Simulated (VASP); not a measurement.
# Mo (P1) in VASP: further runs

Runs on Mo. Level: LDA. Tasks: single point.

Program: VASP 6.6.1. These are calculated values, not measurements. Logs are shortened: lines on timing, memory, paths and dates and some standing lists are left out, and cuts for length are marked.

### Step 1. The cell of the first run

The typed cell holds 16 atoms: a = 6.503 Å, b = 6.503 Å, c = 6.503 Å, α = 90.00°, β = 90.00°, γ = 90.00°.

### Step 2. Single point, LDA

The input, INCAR:

```
SYSTEM = Mo
PREC = Accurate
ENCUT = 520
EDIFF = 1E-6
ISMEAR = -1
SIGMA = 0.36
LREAL = Auto
LASPH = .True.
NELM = 60
ALGO = Normal
ISIF = 2
LWAVE = .False.
LCHARG = .False.
GGA = CA
NBANDS = 126
```

The input, KPOINTS:

```
Automatic mesh
0
Gamma
  2 2 2
  0 0 0
```

The input, POSCAR:

```
Mo
1.0
    6.5033650000      0.0000000000      0.0000000000
    0.0000000000      6.5033650000      0.0000000000
    0.0000000000      0.0000000000      6.5033650000
Mo
16
Direct
   -0.0606609040     -0.0425779577     -0.0632749354
    0.5172860511     -0.0368270887     -0.0346436037
   -0.0092413697      0.4542878956     -0.0014300289
    0.0570935200     -0.0190209222      0.5359379337
    0.2493478376      0.2372617868      0.2499936571
    0.4904845415      0.5142414735     -0.0014915355
    0.5114582989     -0.0187287658      0.5051538703
    0.6973005513      0.2729048731      0.3083019329
    0.0331213149      0.4891621491      0.4828269673
    0.2836224016      0.7748296459      0.2378307230
    0.2720591571      0.2719515205      0.7741684497
    0.4711253328      0.5167786215      0.5031241519
    0.7391711829      0.7934661518      0.2682611233
    0.6868905559      0.2734276794      0.7388636498
    0.2478870554      0.7581613519      0.7558241003
    0.7966644960      0.7132615192      0.7390327930
```

Potentials or basis: VASP PAW LDA potentials, release 64 (Mo_sv).

On the command line:

```bash
cat potpaw_LDA.64/Mo_sv/POTCAR > POTCAR
mpirun -np 1 vasp_std > vasp.out
```

OUTCAR:

```text
SYSTEM = Mo
   PREC = Accurate
   ENCUT = 520
   EDIFF = 1E-6
   ISMEAR = -1
   LREAL = Auto
   LASPH = .True.
   NELM = 60
   ISIF = 2
   GGA = CA

 ion  position               nearest neighbor table
   1  0.939  0.957  0.937-  16 2.24  15 2.66   4 2.72  13 2.74   2 2.75  14 2.93  11 3.16  10 3.20
                             3 3.27   3 3.31   5 3.40
   2  0.517  0.963  0.965-  15 2.59  10 2.64  13 2.68  14 2.73   1 2.75  16 2.85  11 2.85   6 2.93
                             7 3.00   5 3.10   8 3.23
   3  0.991  0.454  0.999-  11 2.62  16 2.70   5 2.74  14 2.85   8 3.02  15 3.03   9 3.17  10 3.22
                            13 3.26   6 3.27   1 3.27   6 3.28   1 3.31   9 3.37
   4  0.057  0.981  0.536-  15 2.38   1 2.72  16 2.76  10 2.78   5 2.79  11 2.82   7 2.96  13 2.97
                             9 3.22   9 3.33  14 3.34   8 3.36
   5  0.249  0.237  0.250-   9 2.64   3 2.74   4 2.79  12 2.85   6 2.89   7 2.90   8 2.95  10 3.02
                             2 3.10  11 3.11   1 3.40  11 3.42
   6  0.490  0.514  0.999-  11 2.57  14 2.63  10 2.67  15 2.74   8 2.89   5 2.89  16 2.91   2 2.93
                            13 3.00  12 3.22   3 3.27   3 3.28  12 3.28
   7  0.511  0.981  0.505-  13 2.46   8 2.59  10 2.65  14 2.69  15 2.78   5 2.90   4 2.96  16 2.97
                             2 3.00  11 3.01  12 3.03
   8  0.697  0.273  0.308-  12 2.51   7 2.59  14 2.80   9 2.83   6 2.89   5 2.95   3 3.02  13 3.14
                             2 3.23   4 3.36  13 3.41
   9  0.033  0.489  0.483-   5 2.64  16 2.70  11 2.83   8 2.83  15 2.86  12 2.86  10 2.94  13 3.09
                            14 3.13   3 3.17   4 3.22   4 3.33   3 3.37
  10  0.284  0.775  0.238-   2 2.64   7 2.65   6 2.67  12 2.70   4 2.78   9 2.94  13 2.97   5 3.02
                            15 3.15   1 3.20   3 3.22  15 3.38
  11  0.272  0.272  0.774-   6 2.57   3 2.62  12 2.71  14 2.71   4 2.82   9 2.83   2 2.85   7 3.01
                             5 3.11   1 3.16  15 3.17  15 3.35   5 3.42
  12  0.471  0.517  0.503-   8 2.51  14 2.61  15 2.70  10 2.70  11 2.71   5 2.85   9 2.86  16 2.91
                            13 2.93   7 3.03   6 3.22   6 3.28
  13  0.739  0.793  0.268-   7 2.46   2 2.68   1 2.74  12 2.93   4 2.97  10 2.97   6 3.00   9 3.09
                            16 3.13   8 3.14   3 3.26   8 3.41
  14  0.687  0.273  0.739-  12 2.61   6 2.63   7 2.69  11 2.71   2 2.73   8 2.80   3 2.85   1 2.93
                            16 2.95   9 3.13   4 3.34
  15  0.248  0.758  0.756-   4 2.38   2 2.59   1 2.66  12 2.70   6 2.74   7 2.78   9 2.86  16 2.95
                             3 3.03  10 3.15  11 3.17  11 3.35  10 3.38
  16  0.797  0.713  0.739-   1 2.24   9 2.70   3 2.70   4 2.76   2 2.85  12 2.91   6 2.91  14 2.95
                            15 2.95   7 2.97  13 3.13

  LATTYP: Found a simple cubic cell.
 ALAT       =     6.5033650000

  Lattice vectors:

 A1 = (   6.5033650000,   0.0000000000,   0.0000000000)
 A2 = (   0.0000000000,   6.5033650000,   0.0000000000)
 A3 = (   0.0000000000,   0.0000000000,   6.5033650000)

Analysis of symmetry for initial positions (statically):
=====================================================================
 Subroutine PRICEL returns:
 Original cell was already a primitive cell.

 Routine SETGRP: Setting up the symmetry group for a
 simple cubic supercell.

 Subroutine GETGRP returns: Found  1 space group operations
 (whereof  1 operations were pure point group operations)
 out of a pool of 48 trial point group operations.

The static configuration has the point symmetry C_1 .

Analysis of symmetry for dynamics (positions and initial velocities):
=====================================================================
 Subroutine PRICEL returns:
 Original cell was already a primitive cell.

 Routine SETGRP: Setting up the symmetry group for a
 simple cubic supercell.

 Subroutine GETGRP returns: Found  1 space group operations
 (whereof  1 operations were pure point group operations)
 out of a pool of 48 trial point group operations.

The dynamic configuration has the point symmetry C_1 .

 Subroutine INISYM returns: Found  1 space group operations
 (whereof  1 operations are pure point group operations),
 and found     1 'primitive' translations

----------------------------------------------------------------------------------------

                                     Primitive cell

  volume of cell :     275.0517

  direct lattice vectors                    reciprocal lattice vectors
     6.503365000  0.000000000  0.000000000     0.153766550  0.000000000  0.000000000
     0.000000000  6.503365000  0.000000000     0.000000000  0.153766550  0.000000000
     0.000000000  0.000000000  6.503365000     0.000000000  0.000000000  0.153766550

  length of vectors
     6.503365000  6.503365000  6.503365000     0.153766550  0.153766550  0.153766550
[... 50 lines left out ...]
     0.000000000  0.076883275  0.000000000     0.000000000  0.500000000  0.000000000
     0.000000000  0.000000000  0.076883275     0.000000000  0.000000000  0.500000000

  Length of vectors
     0.076883275  0.076883275  0.076883275

  Shift w.r.t. Gamma in fractional coordinates (k-lattice)
     0.000000000  0.000000000  0.000000000

 Subroutine IBZKPT returns following result:
 ===========================================

 Found      8 irreducible k-points:

 Following reciprocal coordinates:
            Coordinates               Weight
  0.000000  0.000000  0.000000      1.000000
  0.500000  0.000000  0.000000      1.000000
  0.000000  0.500000  0.000000      1.000000
  0.000000  0.000000  0.500000      1.000000
  0.500000  0.500000  0.000000      1.000000
  0.000000  0.500000  0.500000      1.000000
  0.500000  0.000000  0.500000      1.000000
  0.500000  0.500000  0.500000      1.000000
   k-points           NKPTS =      8   k-points in BZ     NKDIM =      8   number of bands    NBANDS=    126
   number of dos      NEDOS =    301   number of ions     NIONS =     16
   total plane-waves  NPLWV = 110592
   dimension x,y,z NGX =    48 NGY =   48 NGZ =   48
   dimension x,y,z NGXF=    96 NGYF=   96 NGZF=   96
   ions per type =              16
   NGX,Y,Z   is equivalent  to a cutoff of  12.27, 12.27, 12.27 a.u.
   NGXF,Y,Z  is equivalent  to a cutoff of  24.54, 24.54, 24.54 a.u.
 SYSTEM =  Mo
   PREC   = accura    normal or accurate (medium, high low for compatibility)
   ISTART =      0    job   : 0-new  1-cont  2-samecut
   ICHARG =      2    charge: 1-file 2-atom 10-const
   ISPIN  =      1    spin polarized calculation?
   LNONCOLLINEAR =      F non collinear calculations
   LSORBIT =      F    spin-orbit coupling
   LASPH  =      T    aspherical Exc in radial PAW
   ENCUT  =  520.0 eV  38.22 Ry    6.18 a.u.  12.09 12.09 12.09*2*pi/ulx,y,z
   NELM   =     60;   NELMIN=  2; NELMDL= -5     # of ELM steps
   EDIFF  = 0.1E-05   stopping-criterion for ELM
   LREAL  =      T    real-space projection
   EDIFFG = 0.1E-04   stopping-criterion for IOM
   NSW    =      0    number of steps for IOM
   IBRION =     -1    ionic relax: 0-MD 1-quasi-New 2-CG
   NFREE  =      0    steps in history (QN), initial steepest desc. (CG)
   ISIF   =      2    stress and relaxation
   ISYM   =      2    0-nonsym 1-usesym 2-fastsym
   POTIM  = 0.5000    time-step for ionic-motion
   TEBEG  =    0.0;   TEEND  =   0.0 temperature during run
   PSTRESS=    0.0 pullay stress
   NELECT =     224.0000    total number of electrons
   NUPDOWN=      -1.0000    fix difference up-down
   EMIN   =  10.00;   EMAX   =-10.00  energy-range for DOS
   EFERMI =   0.00;   METHOD = LEGACY
   ISMEAR =    -1;   SIGMA  =   0.36  broadening in eV -4-tet -1-fermi 0-gaus
   EFERMI_NEDOS =   21; number of points for ismear=-14 and -15
   IALGO  =     38    algorithm
   IMIX   =      4    mixing-type and parameters
     AMIX     =   0.40;   BMIX     =  1.00
     AMIX_MAG =   1.60;   BMIX_MAG =  1.00
  volume/ion in A,a.u.               =      17.19       116.01
  Fermi-wavevector in a.u.,A,eV,Ry     =   1.528807  2.889027 31.800235  2.337251
  Thomas-Fermi vector in A             =   2.636515
   LORBIT       =      0    0 simple, 1 ext, 2 COOP (PROOUT), +10 PAW based schemes
   GGA     = CA    functional components
   LHFCALC =     F    Hartree Fock is set to
   AEXX    =    0.0000 exact exchange contribution
   IVDW    =     0    specifies the selected vdW correction
   LEPSILON=     F    determine dielectric tensor
   LRPA    =     F    only Hartree local field effects (RPA)
 non-spin polarized calculation
  energy-cutoff  :      520.00
  volume of cell :      275.05
 maximum number of plane-waves:      7441
   NGX = 25   NGY = 25   NGZ = 25

 number of electron     224.0000000 magnetization

 Free energy of the ion-electron system (eV)
  ---------------------------------------------------
  ext. energy  EPLUGINS =         0.00000000
  ---------------------------------------------------
  free energy    TOTEN  =      -188.56703963 eV

  energy without entropy =     -181.75177080  energy(sigma->0) =     -185.15940521

 E-fermi :  10.8074     XC(G=0): -12.9894

 val. band max:       10.8066049920   @ k =   0.0000   0.0000   0.5000
 cond. band min:      10.8339564425   @ k =   0.5000   0.0000   0.0000
 fundamental gap:      0.0273514505
 Fermi energy:        10.8074419945

 k-point     1 :       0.0000    0.0000    0.0000
  band No.  band energies     occupation
      1     -49.8902      2.00000
      2     -49.7721      2.00000
      3     -49.7231      2.00000
      4     -49.7018      2.00000
      5     -49.6930      2.00000
      6     -49.6659      2.00000
[... 1005 lines left out ...]
    123      12.1833      0.04284
    124      12.2535      0.03538
 [bands above 124 left out]

------------------------ aborting loop because EDIFF is reached ----------------------------------------

  FORCE on cell =-STRESS in cart. coord.  units (eV):
  Direction    XX          YY          ZZ          XY          YZ          ZX
  --------------------------------------------------------------------------------------
  -------------------------------------------------------------------------------------
  Total      -21.4375056    -23.9720490    -24.8628482      0.3707599      1.2553253      0.6516069
  in kB     -124.8735464   -139.6372706   -144.8261788      2.1596776      7.3122741      3.7956123
  external PRESSURE =    -136.4456653 kB  Pullay stress =       0.0000000 kB

 VOLUME and BASIS-vectors are now :
 -----------------------------------------------------------------------------
  energy-cutoff  :      520.00
  volume of cell :      275.05
      direct lattice vectors                 reciprocal lattice vectors
     6.503365000  0.000000000  0.000000000     0.153766550  0.000000000  0.000000000
     0.000000000  6.503365000  0.000000000     0.000000000  0.153766550  0.000000000
     0.000000000  0.000000000  6.503365000     0.000000000  0.000000000  0.153766550

 POSITION                                       TOTAL-FORCE (eV/Angst)
 -----------------------------------------------------------------------------------
      6.10887      6.22647      6.09186         1.970145      2.692901      2.889604
      3.36410      6.26387      6.27807        -0.384873      1.416376      1.214117
      6.44326      2.95440      6.49407         0.255728      0.766724      0.323129
      0.37130      6.37967      3.48540        -1.735042      1.575496     -2.159959
      1.62160      1.54300      1.62580        -0.101349      0.387879     -0.187882
      3.18980      3.34430      6.49367         0.312019     -0.657387      0.922238
[... 8 lines left out ...]
      1.61210      4.93060      4.91540         0.807349     -1.514105      0.541683
      5.18100      4.63860      4.80620        -2.392520     -1.336706     -1.232446
 -----------------------------------------------------------------------------------
    total drift:                               -0.002880      0.009640      0.005644

  FREE ENERGIE OF THE ION-ELECTRON SYSTEM (eV)
  ---------------------------------------------------
  free  energy   TOTEN  =      -188.5670396278 eV

  energy  without entropy=     -181.7517707979  energy(sigma->0) =     -185.15940521
```

It took 18 min on 1 thread of Oxide Virtual Turin-like, shared host; peak memory 0.34 GiB.

Results:

```yaml
Free_energy: -188.5670 eV
Pressure: -13.6 GPa
Largest_force: 4.414 eV/Å
Band_gap_on_the_k_mesh: zero (bands 112 and 113 overlap by 0.58 eV)
```

Forces on the atoms (eV/Å):
```
Mo   1.970  2.693  2.890
Mo  -0.385  1.416  1.214
Mo   0.256  0.767  0.323
Mo  -1.735  1.575 -2.160
Mo  -0.101  0.388 -0.188
Mo   0.312 -0.657  0.922
Mo  -0.481  0.550  0.155
Mo   1.522 -0.260 -1.710
Mo  -0.746 -0.229  0.007
Mo  -1.886 -0.686  0.068
Mo  -1.677 -0.984 -0.275
Mo   0.913  0.212 -0.623
Mo   1.352 -1.789 -0.334
Mo   2.273 -0.146  0.401
Mo   0.807 -1.514  0.542
Mo  -2.393 -1.337 -1.232
```

Stress tensor (GPa, compression positive):
```
-12.49   0.22   0.38
  0.22 -13.96   0.73
  0.38   0.73 -14.48
```

Caveat: the k points lie up to 0.48 Å⁻¹ apart, too coarse for converged energies and pressures of a metal; the highest band is partly filled, so the run has too few bands; so wide a smearing shifts energies and pressures; forces of over 1 eV/Å act on the atoms, so gaps and moduli don't describe the material at rest.

### Step 3. Single point, LDA

The input, INCAR:

```
SYSTEM = Mo
ALGO = Normal
EDIFF = 1E-6
ENCUT = 520
ISIF = 2
ISMEAR = -1
LASPH = .TRUE.
LCHARG = .TRUE.
LELF = .TRUE.
LREAL = Auto
LVHAR = .TRUE.
LWAVE = .FALSE.
NBANDS = 126
NELM = 80
PREC = Accurate
SIGMA = 0.36
```

The input, KPOINTS:

```
k-points
0
G
  2 2 2
  0 0 0
```

The input, POSCAR:

```
Mo
1.0
    6.5033650000      0.0000000000      0.0000000000
    0.0000000000      6.5033650000      0.0000000000
    0.0000000000      0.0000000000      6.5033650000
Mo
16
Direct
   -0.0009379760      0.0474216040      0.0261710668
    0.4654359705      0.0570012601     -0.0004305463
   -0.0858171116      0.4099877525      0.0037519038
   -0.0248948045      0.1027160555      0.5178088574
    0.2442889181      0.1861497855      0.2712134410
    0.5096899836      0.4902231383      0.0542795922
    0.4692186276     -0.0090722265      0.4874707171
    0.7317596352      0.2413519770      0.2767336602
    0.0162685010      0.4561177175      0.4599772579
    0.2470567160      0.8208981043      0.2481945885
    0.2129205419      0.3435298495      0.8528815467
    0.4751847697      0.4752616530      0.4873015739
    0.6886896245      0.7112471774      0.2542529906
    0.7482895393      0.2705061149      0.6981616440
    0.3245858106      0.7434766463      0.8076895576
    0.6694995591      0.7432306198      0.7266392091
```

Potentials or basis: VASP PAW LDA potentials, release 64 (Mo_sv).

On the command line:

```bash
cat potpaw_LDA.64/Mo_sv/POTCAR > POTCAR
mpirun -np 1 vasp_std > vasp.out
```

Run time: 19 min. Hardware: 1 thread of Oxide Virtual Turin-like, shared host; peak memory 0.34 GiB.

Results (log left out):

* Free energy: -180.5998 eV
* Pressure: 9.4 GPa
* Largest force: 7.034 eV/Å
* Band gap on the k mesh: zero (bands 112 and 113 overlap by 0.31 eV)

Forces on the atoms (eV/Å):
```
Mo  -1.976 -3.534 -1.889
Mo   2.540 -1.226 -1.467
Mo   0.041  5.198  1.333
Mo   2.516 -6.513  0.859
Mo   0.639  5.153 -0.769
Mo  -1.180 -0.281 -1.548
Mo   2.175  0.046  2.312
Mo  -2.788 -1.409 -0.296
Mo   0.388  4.496  0.312
Mo  -0.976 -5.204 -0.574
Mo   2.385 -1.242 -3.373
Mo  -0.931  0.772  0.935
Mo   2.055  2.713  1.152
Mo  -4.498  0.542  3.004
Mo  -2.518  0.337 -0.556
Mo   2.129  0.150  0.567
```

Stress tensor (GPa, compression positive):
```
 9.09 -1.45 -1.50
-1.45 10.12  1.41
-1.50  1.41  8.92
```

Levels at points of the mesh, in eV from the Fermi level:
| k point | band 109 | band 110 | band 111 | band 112 | band 113 | band 114 | band 115 | band 116 |
| --- | --- | --- | --- | --- | --- | --- | --- | --- |
| (0.00, 0.00, 0.00) | -0.15 | -0.09 | 0.03 | 0.04 | 0.22 | 0.39 | 0.57 | 0.63 |
| (0.50, 0.00, 0.00) | -0.22 | -0.12 | -0.04 | 0.05 | 0.22 | 0.28 | 0.51 | 0.57 |
| (0.00, 0.50, 0.00) | -0.24 | -0.18 | -0.04 | 0.01 | 0.24 | 0.35 | 0.42 | 0.46 |
| (0.00, 0.00, 0.50) | -0.27 | -0.19 | -0.10 | -0.03 | 0.03 | 0.13 | 0.34 | 0.37 |
| (0.50, 0.50, 0.00) | -0.68 | -0.48 | -0.41 | -0.21 | -0.15 | -0.03 | 0.35 | 0.48 |
| (0.00, 0.50, 0.50) | -0.64 | -0.45 | -0.36 | -0.30 | -0.26 | 0.09 | 0.13 | 0.40 |
| (0.50, 0.00, 0.50) | -0.62 | -0.57 | -0.29 | -0.20 | -0.17 | 0.02 | 0.08 | 0.26 |
| (0.50, 0.50, 0.50) | -0.66 | -0.47 | -0.39 | -0.28 | -0.21 | 0.02 | 0.20 | 0.24 |

Caveat: the k points lie up to 0.48 Å⁻¹ apart; the highest band is partly filled, so the run has too few bands; so wide a smearing shifts energies and pressures; forces of over 1 eV/Å act on the atoms, so gaps and moduli don't describe the material at rest.

The gap in the log of VASP goes by the Fermi energy; the results here count the filled bands.